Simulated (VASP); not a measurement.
# Cu5C2 in VASP: settings compared

One slab, Cu5C2, is run at these levels: LDA, PBE, PBE+D3(BJ), PBE+D4, PBE+TS; tasks: single point.

Everything below comes from runs of VASP 6.6.1. Logs are shortened: lines on timing, memory, paths and dates and some standing lists are left out, and cuts for length are marked.

## Step 1: Starting point

The cell holds a slab with vacuum, 7 atoms: a = 2.556 Å, b = 2.556 Å, c = 24.248 Å, α = 90.00°, β = 90.00°, γ = 120.00°.

The cell was built by a generator and needn't be a form met in nature.

## Step 2: Single point, LDA

INCAR

```
ALGO = Normal
EDIFF = 1E-6
ENCUT = 520
ISIF = 2
ISMEAR = -1
LASPH = True
LCHARG = True
LELF = True
LREAL = False
LVACPOTAV = True
LVHAR = True
LWAVE = False
NBANDS = 40
NELM = 100
PREC = Accurate
SIGMA = 0.05
```

KPOINTS

```
k-points
0
Gamma
  12 12 1
```

POSCAR

```
Cu5C2
1.0
    2.5560000000      0.0000000000      0.0000000000
   -1.2780000000      2.2135609321      0.0000000000
    0.0000000000      0.0000000000     24.2480000000
Cu C
5 2
Direct
    0.0000000000      0.0000000000      0.2680633454
    0.3333333333      0.6666666667      0.3541322996
    0.6666666667      0.3333333333      0.4402012537
    0.0000000000      0.0000000000      0.5262702079
    0.3333333333      0.6666666667      0.6123391620
    0.3333333333      0.6666666667      0.7319366546
    0.6666666667      0.3333333333      0.7319366546
```

Potentials or basis: VASP PAW LDA potentials, release 64 (Cu, C).

Started as:

```sh
$ cat potpaw_LDA.64/Cu/POTCAR potpaw_LDA.64/C/POTCAR > POTCAR
$ mpirun -np 1 vasp_std > vasp.out
```

OUTCAR:

```text
EDIFF = 1E-6
   ENCUT = 520
   ISIF = 2
   ISMEAR = -1
   LASPH = True
   LREAL = False
   NELM = 100
   PREC = Accurate

 ion  position               nearest neighbor table
   1  0.000  0.000  0.268-   2 2.56   2 2.56   2 2.56
   2  0.333  0.667  0.354-   3 2.56   3 2.56   3 2.56   1 2.56   1 2.56   1 2.56
   3  0.667  0.333  0.440-   2 2.56   2 2.56   2 2.56   4 2.56   4 2.56   4 2.56
   4  0.000  0.000  0.526-   5 2.56   5 2.56   5 2.56   3 2.56   3 2.56   3 2.56
   5  0.333  0.667  0.612-   4 2.56   4 2.56   4 2.56
   6  0.333  0.667  0.732-   7 1.48   7 1.48   7 1.48
   7  0.667  0.333  0.732-   6 1.48   6 1.48   6 1.48

  LATTYP: Found a hexagonal cell.
 ALAT       =     2.5560000000
 C/A-ratio  =     9.4866979656

  Lattice vectors:

 A1 = (   2.5560000000,   0.0000000000,   0.0000000000)
 A2 = (  -1.2780000000,   2.2135609321,   0.0000000000)
 A3 = (   0.0000000000,   0.0000000000,  24.2480000000)

Analysis of symmetry for initial positions (statically):
=====================================================================
 Subroutine PRICEL returns:
 Original cell was already a primitive cell.

 Routine SETGRP: Setting up the symmetry group for a
 hexagonal supercell.

 Subroutine GETGRP returns: Found  6 space group operations
 (whereof  6 operations were pure point group operations)
 out of a pool of 24 trial point group operations.

The static configuration has the point symmetry C_3v.

Analysis of symmetry for dynamics (positions and initial velocities):
=====================================================================
 Subroutine PRICEL returns:
 Original cell was already a primitive cell.

 Routine SETGRP: Setting up the symmetry group for a
 hexagonal supercell.

 Subroutine GETGRP returns: Found  6 space group operations
 (whereof  6 operations were pure point group operations)
 out of a pool of 24 trial point group operations.

The dynamic configuration has the point symmetry C_3v.

 Subroutine INISYM returns: Found  6 space group operations
 (whereof  6 operations are pure point group operations),
 and found     1 'primitive' translations

----------------------------------------------------------------------------------------

                                     Primitive cell

  volume of cell :     137.1918

  direct lattice vectors                    reciprocal lattice vectors
     2.556000000  0.000000000  0.000000000     0.391236307  0.225880387  0.000000000
    -1.278000000  2.213560932  0.000000000     0.000000000  0.451760774  0.000000000
     0.000000000  0.000000000 24.248000000     0.000000000  0.000000000  0.041240515

  length of vectors
     2.556000000  2.556000000 24.248000000     0.451760774  0.451760774  0.041240515

  position of ions in fractional coordinates (direct lattice)
     0.000000000  0.000000000  0.268063345
     0.333333333  0.666666667  0.354132300
     0.666666667  0.333333333  0.440201254
     0.000000000  0.000000000  0.526270208
     0.333333333  0.666666667  0.612339162
     0.333333333  0.666666667  0.731936655
     0.666666667  0.333333333  0.731936655

  ion indices of the primitive-cell ions
   primitive index   ion index
                 1           1
                 2           2
                 3           3
                 4           4
                 5           5
                 6           6
                 7           7

----------------------------------------------------------------------------------------

 KPOINTS: k-points

Automatic generation of k-mesh.
 Grid dimensions read from file:
 generate k-points for:   12   12    1

 Generating k-lattice:

  Cartesian coordinates                     Fractional coordinates (reciprocal lattice)
     0.032603026  0.018823366  0.000000000     0.083333333  0.000000000  0.000000000
     0.000000000  0.037646731  0.000000000     0.000000000  0.083333333  0.000000000
     0.000000000  0.000000000  0.041240515     0.000000000  0.000000000  1.000000000

  Length of vectors
     0.037646731  0.037646731  0.041240515

  Shift w.r.t. Gamma in fractional coordinates (k-lattice)
     0.000000000  0.000000000  0.000000000

 Subroutine IBZKPT returns following result:
 ===========================================

 Found     19 irreducible k-points:

 Following reciprocal coordinates:
            Coordinates               Weight
  0.000000  0.000000  0.000000      1.000000
  0.083333 -0.000000  0.000000      6.000000
  0.166667 -0.000000  0.000000      6.000000
  0.250000 -0.000000  0.000000      6.000000
  0.333333  0.000000  0.000000      6.000000
  0.416667 -0.000000  0.000000      6.000000
[... 11 lines left out ...]
  0.333333  0.250000  0.000000     12.000000
  0.333333  0.333333  0.000000      2.000000
   k-points           NKPTS =     19   k-points in BZ     NKDIM =     19   number of bands    NBANDS=     40
   number of dos      NEDOS =    301   number of ions     NIONS =      7
   total plane-waves  NPLWV =  72000
   dimension x,y,z NGX =    20 NGY =   20 NGZ =  180
   dimension x,y,z NGXF=    40 NGYF=   40 NGZF=  360
   ions per type =               5   2
   NGX,Y,Z   is equivalent  to a cutoff of  13.01, 13.01, 12.34 a.u.
   NGXF,Y,Z  is equivalent  to a cutoff of  26.02, 26.02, 24.68 a.u.
 SYSTEM =  unknown system
   PREC   = accura    normal or accurate (medium, high low for compatibility)
   ISTART =      0    job   : 0-new  1-cont  2-samecut
   ICHARG =      2    charge: 1-file 2-atom 10-const
   ISPIN  =      1    spin polarized calculation?
   LNONCOLLINEAR =      F non collinear calculations
   LSORBIT =      F    spin-orbit coupling
   LASPH  =      T    aspherical Exc in radial PAW
   ENCUT  =  520.0 eV  38.22 Ry    6.18 a.u.   4.75  4.75 45.09*2*pi/ulx,y,z
   NELM   =    100;   NELMIN=  2; NELMDL= -5     # of ELM steps
   EDIFF  = 0.1E-05   stopping-criterion for ELM
   LREAL  =      F    real-space projection
   EDIFFG = 0.1E-04   stopping-criterion for IOM
   NSW    =      0    number of steps for IOM
   IBRION =     -1    ionic relax: 0-MD 1-quasi-New 2-CG
   NFREE  =      0    steps in history (QN), initial steepest desc. (CG)
   ISIF   =      2    stress and relaxation
   ISYM   =      2    0-nonsym 1-usesym 2-fastsym
   POTIM  = 0.5000    time-step for ionic-motion
   TEBEG  =    0.0;   TEEND  =   0.0 temperature during run
   PSTRESS=    0.0 pullay stress
   NELECT =      63.0000    total number of electrons
   NUPDOWN=      -1.0000    fix difference up-down
   EMIN   =  10.00;   EMAX   =-10.00  energy-range for DOS
   EFERMI =   0.00;   METHOD = LEGACY
   ISMEAR =    -1;   SIGMA  =   0.05  broadening in eV -4-tet -1-fermi 0-gaus
   EFERMI_NEDOS =   21; number of points for ismear=-14 and -15
   IALGO  =     38    algorithm
   IMIX   =      4    mixing-type and parameters
     AMIX     =   0.40;   BMIX     =  1.00
     AMIX_MAG =   1.60;   BMIX_MAG =  1.00
  volume/ion in A,a.u.               =      19.60       132.26
  Fermi-wavevector in a.u.,A,eV,Ry     =   1.263026  2.386773 21.704483  1.595234
  Thomas-Fermi vector in A             =   2.396404
   LORBIT       =      0    0 simple, 1 ext, 2 COOP (PROOUT), +10 PAW based schemes
   GGA     = CA    functional components
   LHFCALC =     F    Hartree Fock is set to
   AEXX    =    0.0000 exact exchange contribution
   IVDW    =     0    specifies the selected vdW correction
   LEPSILON=     F    determine dielectric tensor
   LRPA    =     F    only Hartree local field effects (RPA)
 non-spin polarized calculation
  energy-cutoff  :      520.00
  volume of cell :      137.19
 maximum number of plane-waves:      3713
 NGX is ok and might be reduce to    20
   NGX =  9   NGY =  9   NGZ = 91

 number of electron      63.0000005 magnetization

 Free energy of the ion-electron system (eV)
  ---------------------------------------------------
  ext. energy  EPLUGINS =         0.00000000
  ---------------------------------------------------
  free energy    TOTEN  =       -42.11273442 eV

  energy without entropy =      -42.09811385  energy(sigma->0) =      -42.10542414

 E-fermi :   1.7683     XC(G=0):  -7.7162

 val. band max:        1.7331598340   @ k =   0.1667   0.1667   0.0000
 cond. band min:       1.7862740540   @ k =   0.0000   0.0000   0.0000
 fundamental gap:      0.0531142200
 Fermi energy:         1.7683456314

 k-point     1 :       0.0000    0.0000    0.0000
  band No.  band energies     occupation
      1     -17.3255      2.00000
      2      -7.2548      2.00000
      3      -6.5728      2.00000
      4      -6.0226      2.00000
      5      -4.9466      2.00000
      6      -3.7936      2.00000
[... 32 lines left out ...]
     39       8.2508      0.00000
     40       8.8085      0.00000

 k-point     2 :       0.0833   -0.0000    0.0000
  band No.  band energies     occupation
      1     -17.1723      2.00000
      2      -7.0327      2.00000
      3      -6.3645      2.00000
      4      -5.8298      2.00000
      5      -4.7488      2.00000
      6      -3.6137      2.00000
[... 32 lines left out ...]
     39       8.4439      0.00000
     40       8.7642      0.00000

 k-point     3 :       0.1667   -0.0000    0.0000
  band No.  band energies     occupation
      1     -16.7143      2.00000
      2      -6.3835      2.00000
      3      -5.7593      2.00000
      4      -5.2645      2.00000
      5      -4.1945      2.00000
      6      -4.0487      2.00000
[... 638 lines left out ...]
  band No.  band energies     occupation
      1     -12.0378      2.00000
      2     -10.2654      2.00000
      3      -7.9201      2.00000
      4      -2.4690      2.00000
      5      -2.4395      2.00000
      6      -2.2921      2.00000
[... 32 lines left out ...]
     39       8.4011      0.00000
     40       8.9011      0.00000

 k-point    19 :       0.3333    0.3333    0.0000
  band No.  band energies     occupation
      1     -10.9275      2.00000
      2     -10.9217      2.00000
      3      -8.6754      2.00000
      4      -2.2323      2.00000
      5      -2.1925      2.00000
      6      -2.1783      2.00000
[... 32 lines left out ...]
     39       7.7283      0.00000
     40       8.3761      0.00000

------------------------ aborting loop because EDIFF is reached ----------------------------------------

  FORCE on cell =-STRESS in cart. coord.  units (eV):
  Direction    XX          YY          ZZ          XY          YZ          ZX
  --------------------------------------------------------------------------------------
  -------------------------------------------------------------------------------------
  Total      -10.5182893    -10.5182893     -4.3405740      0.0000000      0.0000000      0.0000000
  in kB     -122.8365017   -122.8365017    -50.6908406      0.0000000      0.0000000      0.0000000
  external PRESSURE =     -98.7879480 kB  Pullay stress =       0.0000000 kB

 VOLUME and BASIS-vectors are now :
 -----------------------------------------------------------------------------
  energy-cutoff  :      520.00
  volume of cell :      137.19
      direct lattice vectors                 reciprocal lattice vectors
     2.556000000  0.000000000  0.000000000     0.391236307  0.225880387  0.000000000
    -1.278000000  2.213560932  0.000000000     0.000000000  0.451760774  0.000000000
     0.000000000  0.000000000 24.248000000     0.000000000  0.000000000  0.041240515

 POSITION                                       TOTAL-FORCE (eV/Angst)
 -----------------------------------------------------------------------------------
      0.00000      0.00000      6.50000        -0.000000     -0.000000      0.484104
     -0.00000      1.47571      8.58700         0.000000      0.000000      0.012930
      1.27800      0.73785     10.67400         0.000000     -0.000000      0.015647
      0.00000      0.00000     12.76100        -0.000000     -0.000000      0.018378
     -0.00000      1.47571     14.84800        -0.000000      0.000000     -0.504320
     -0.00000      1.47571     17.74800        -0.000000     -0.000000     -0.065060
      1.27800      0.73785     17.74800        -0.000000     -0.000000      0.038322
 -----------------------------------------------------------------------------------
    total drift:                                0.000001      0.000000      0.000674

  FREE ENERGIE OF THE ION-ELECTRON SYSTEM (eV)
  ---------------------------------------------------
  free  energy   TOTEN  =       -42.1127344222 eV

  energy  without entropy=      -42.0981138531  energy(sigma->0) =      -42.10542414
```

Wall time 2.2 min (1 thread of AMD EPYC 9R45 (Zen 5), shared host); peak memory 0.21 GiB.

What came out:

```
Free energy            : -42.1127 eV
Largest force          : 0.504 eV/Å
Band gap on the k mesh : none (metal or under the smearing width)
```

Forces on the atoms (eV/Å):
```
Cu   0.000  0.000  0.484
Cu   0.000  0.000  0.013
Cu   0.000  0.000  0.016
Cu   0.000  0.000  0.018
Cu   0.000  0.000 -0.504
C    0.000  0.000 -0.065
C    0.000  0.000  0.038
```

Levels at points of the mesh, in eV from the Fermi level:
```
           k point  band 30  band 31  band 32  band 33  band 34  band 35
(0.00, 0.00, 0.00)    -1.76    -1.76    -1.64    -1.64    -0.82     0.02
(0.50, 0.00, 0.00)    -0.42     0.32     0.80     1.19     1.50     1.70
```

(Continued in part 2 of 2.)
